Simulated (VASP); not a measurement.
All values below come from PBE GGA, VASP's PBE PAW potentials (set 64) (plane waves; VASP 6.6.1).

Input for VASP

**KPOINTS**
```
K-points
0
Gamma
  4 4 4
```

INCAR:
```
SYSTEM = CdTe
PREC = Normal
ENCUT = 500
EDIFF = 1E-8
NELM = 1
ALGO = Exact
LREAL = .FALSE.
LASPH = .TRUE.
ISMEAR = 0
SIGMA = 0.01
GGA = PE
LWAVE = .TRUE.
LCHARG = .FALSE.
NBANDS = 160
LOPTICS = .TRUE.
```

### POSCAR
```
CdTe
1.0
  0.0000000000   3.2826360000   3.2826360000
  3.2826360000   0.0000000000   3.2826360000
  3.2826360000   3.2826360000   0.0000000000
Cd Te
1 1
Cartesian
  0.0000000000   0.0000000000   0.0000000000
  1.6413180000   1.6413180000   1.6413180000
```

POTCAR, in this order: Cd_sv_GW Te_GW (PBE.64 set). Program: vasp_std. Read from the step before: WAVECAR.

Output of the run:

OSZICAR:
```
       N       E                     dE             d eps       ncg     rms          rms(c)
DIA:   1    -0.480607421198E+01   -0.48061E+01    0.00000E+00     0   0.000E+00
   1 F= -.48060742E+01 E0= -.48060742E+01  d E =0.000000E+00
 imaginary and real dielectric function
```

OUTCAR:
```


 plasma frequency squared (from intraband transitions) (eV^2)
  --------------------------------------------------------------------------------------
       0.000       0.000       0.000
       0.000       0.000       0.000
       0.000       0.000       0.000

 plasma frequency squared (from interband transitions, int dw w eps(2)(w)) (eV^2)
  --------------------------------------------------------------------------------------
     471.734       0.000       0.000      -0.000      -0.000       0.000
       0.000       0.000     471.734       0.000       0.000      -0.000
      -0.000      -0.000       0.000       0.000     471.734       0.000
```
(Selected blocks of OUTCAR.)

File OUTCAR:
```
 val. band max:        3.1120643943   @ k =   0.0000   0.0000   0.0000

 cond. band min:       3.7489625547   @ k =   0.0000   0.0000   0.0000



 k-point     1 :       0.0000    0.0000    0.0000
  band No.  band energies     occupation
      1     -98.9698      2.00000
      2     -60.0322      2.00000
      3     -60.0322      2.00000
      4     -60.0322      2.00000
      5      -7.8406      2.00000
      6      -5.0764      2.00000
      7      -5.0764      2.00000
      8      -5.0764      2.00000
      9      -4.8451      2.00000
     10      -4.8451      2.00000
     11       3.1121      2.00000
     12       3.1121      2.00000
     13       3.1121      2.00000
     14       3.7490      0.00000
     15       7.7337      0.00000
     16       7.7337      0.00000
     17       7.7337      0.00000
     18      10.5083      0.00000
     19      12.4869      0.00000
     20      12.4869      0.00000
     21      13.1614      0.00000
     22      13.1614      0.00000
     23      13.1614      0.00000
     24      15.5404      0.00000
     25      22.2271      0.00000
     26      22.2271      0.00000
     27      22.2271      0.00000
     28      24.0071      0.00000
     29      24.0071      0.00000
     30      24.0071      0.00000
     31      25.1921      0.00000
     32      25.1921      0.00000
     33      25.1921      0.00000
     34      25.9503      0.00000
     35      25.9503      0.00000
     36      29.7161      0.00000
     37      30.6191      0.00000
     38      31.0216      0.00000
     39      31.0216      0.00000
     40      31.0216      0.00000
     41      32.8140      0.00000
     42      32.8140      0.00000
     43      32.8140      0.00000
     44      32.9427      0.00000
     45      32.9427      0.00000
     46      32.9427      0.00000
     47      34.7389      0.00000
     48      34.7389      0.00000
     49      35.6614      0.00000
     50      35.6614      0.00000
     51      35.6614      0.00000
     52      36.5014      0.00000
...
```

This step starts from the orbitals of the step before and diagonalises the Hamiltonian once, to get many empty bands. Unless said otherwise, spin-orbit coupling is left out, though it shifts the bands of the heavy elements here.

The compound is CdTe in the zinc blende structure. This cell is one point of a volume scan, at 1.04 of the reference volume.
